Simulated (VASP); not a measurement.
OSZICAR of a VASP run on SnS$_{2}$:

OSZICAR:
```
       N       E                     dE             d eps       ncg     rms          rms(c)
DAV:   1     0.157860107558E+03    0.15786E+03   -0.95679E+03   286   0.925E+02
DAV:   2     0.174416369083E+01   -0.15612E+03   -0.15462E+03   312   0.252E+02
DAV:   3    -0.133855750663E+02   -0.15130E+02   -0.15114E+02   297   0.942E+01
DAV:   4    -0.136671447208E+02   -0.28157E+00   -0.28145E+00   369   0.144E+01
DAV:   5    -0.136721206065E+02   -0.49759E-02   -0.49757E-02   363   0.163E+00    0.901E+00
DAV:   6    -0.131770022020E+02    0.49512E+00   -0.12032E+00   361   0.123E+01    0.650E+00
DAV:   7    -0.131558766616E+02    0.21126E-01   -0.50589E-01   323   0.507E+00    0.908E-01
DAV:   8    -0.131423407034E+02    0.13536E-01   -0.82980E-02   315   0.306E+00    0.700E-01
DAV:   9    -0.131427724668E+02   -0.43176E-03   -0.43912E-03   332   0.454E-01    0.184E-01
DAV:  10    -0.131427937722E+02   -0.21305E-04   -0.56679E-04   347   0.274E-01    0.104E-01
DAV:  11    -0.131428459570E+02   -0.52185E-04   -0.13071E-04   300   0.761E-02    0.339E-02
DAV:  12    -0.131428694985E+02   -0.23541E-04   -0.11605E-05   346   0.296E-02    0.202E-02
DAV:  13    -0.131429171864E+02   -0.47688E-04   -0.15448E-05   260   0.280E-02    0.108E-02
DAV:  14    -0.131429429795E+02   -0.25793E-04   -0.26139E-06   274   0.105E-02    0.535E-03
DAV:  15    -0.131429884514E+02   -0.45472E-04   -0.12301E-05   274   0.155E-02    0.864E-03
DAV:  16    -0.131429913351E+02   -0.28837E-05   -0.29288E-07   268   0.706E-03    0.488E-03
DAV:  17    -0.131430106307E+02   -0.19296E-04   -0.99891E-07   225   0.600E-03    0.414E-03
DAV:  18    -0.131430141976E+02   -0.35670E-05   -0.10755E-07   243   0.285E-03    0.200E-03
DAV:  19    -0.131430191679E+02   -0.49703E-05   -0.14722E-07   214   0.169E-03    0.113E-03
DAV:  20    -0.131430198084E+02   -0.64042E-06   -0.13191E-08   208   0.698E-04
   1 F= -.13143020E+02 E0= -.13143020E+02  d E =-.292435E-07
```

Task: Which electronic solver shows in the log?

Result: It is blocked Davidson (ALGO = Normal, or the opening steps of other solvers). The INCAR had ALGO = Normal.

Task: Can the final energy be trusted as converged?

Result: The run converged. It stopped with EDIFF = 1E-6, NELM = 100 (PBE GGA, plane waves, VASP's PBE PAW potentials (set 64)).  The cell holds a wide vacuum, so values per volume refer to the whole cell.

The cell is a sheet with vacuum, built from a generated structure.
